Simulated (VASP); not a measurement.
# GaHBrF: constrained RPA: how the levels kept from screening move one pair's Coulomb integrals

GaHBrF, molecule in box, 4 atoms in the cell. PBE, constrained RPA for the effective Coulomb interaction; PAW potentials F_GW, Ga_d_GW, Br_GW, H_GW (PBE set).

Room added around the molecule (Å): 8; Target states: HOMO and LUMO; Empty bands asked for: 343; Cutoff of the response function (eV): 80.

## Input

INCAR.step1:
```
  ALGO = Normal
  EDIFF = 1E-7
  ENCUT = 490
  GGA = PE
  ISMEAR = -1
  LASPH = T
  LCHARG = F
  LWAVE = T
  NELM = 150
  PREC = Accurate
  SIGMA = 0.02
```

INCAR.step2, as INCAR.step1 but for:
```
- NELM = 150
+ LOPTICS = T
+ NBANDS = 357
+ NELM = 40
+ NELMIN = 12
```

INCAR.step3:
```
  ALGO = CRPA
  ENCUT = 490
  ENCUTGW = 80
  GGA = PE
  ISMEAR = -1
  LASPH = T
  LCHARG = F
  LOCALIZED_BASIS = BLOCH
  LWAVE = F
  NBANDS = 360
  NTARGET_STATES = 14 15
  PREC = Accurate
  PRECFOCK = Fast
  SIGMA = 0.02
```

INCAR.step4, as INCAR.step3 but for:
```
+ NCRPA_BANDS = 14 15
```

INCAR.step5 to INCAR.step6 change the same tag again: NCRPA_BANDS = 13 14 15 16, 12 13 14 15 16 17.

KPOINTS:
```
k-points
0
Gamma
  1 1 1
```

POSCAR:
```
GaHBrF
1.0
   11.2000000000      0.0000000000      0.0000000000
    0.0000000000     10.8300000000      0.0000000000
    0.0000000000      0.0000000000      9.4000000000
F Ga Br H
1 1 1 1
Direct
    0.3571026800      0.4478578100      0.5085212800
    0.5030401800      0.5024284400      0.4917553100
    0.6428973200      0.3695475600      0.5746383000
    0.5267187500      0.6304524400      0.4253617000
```

Commands (each step's output is kept before the next begins):
```
cat potpaw_PBE.64/F_GW/POTCAR potpaw_PBE.64/Ga_d_GW/POTCAR potpaw_PBE.64/Br_GW/POTCAR potpaw_PBE.64/H_GW/POTCAR > POTCAR
cp INCAR.step1 INCAR
mpirun -np 4 vasp_std > vasp.out
cp INCAR.step2 INCAR
mpirun -np 4 vasp_std > vasp.out
cp INCAR.step3 INCAR
mpirun -np 4 vasp_std > vasp.out
rm WFULL*.tmp
cp INCAR.step4 INCAR
mpirun -np 4 vasp_std > vasp.out
rm WFULL*.tmp
cp INCAR.step5 INCAR
mpirun -np 4 vasp_std > vasp.out
rm WFULL*.tmp
cp INCAR.step6 INCAR
mpirun -np 4 vasp_std > vasp.out
```

## Result

- Smallest screened Coulomb mean in the table (eV): 6.62
- Largest (eV): 6.72

The same integrals with different levels kept from screening:

| Transitions left out of the screening | Number of target states | Screened Coulomb mean (eV) | Screened exchange between states (eV) | Bare exchange between states (eV) |
|---|---|---|---|---|
| nothing | 2 | 6.62 | 0.05 | 0.07 |
| HOMO and LUMO (bands 14 to 15) | 2 | 6.62 | 0.05 | 0.07 |
| HOMO-1 to LUMO+1 (bands 13 to 16) | 2 | 6.64 | 0.05 | 0.07 |
| HOMO-2 to LUMO+2 (bands 12 to 17) | 2 | 6.72 | 0.05 | 0.07 |

Target levels:

| Band | Energy (eV) | Occupation |
|---|---|---|
| 14 | -7.04 | 1.00 |
| 15 | -2.01 | 0.00 |

VASP 6.6.1 took 145 s on 4 cores (Intel Xeon 6975P-C (Granite Rapids)), a shared host.
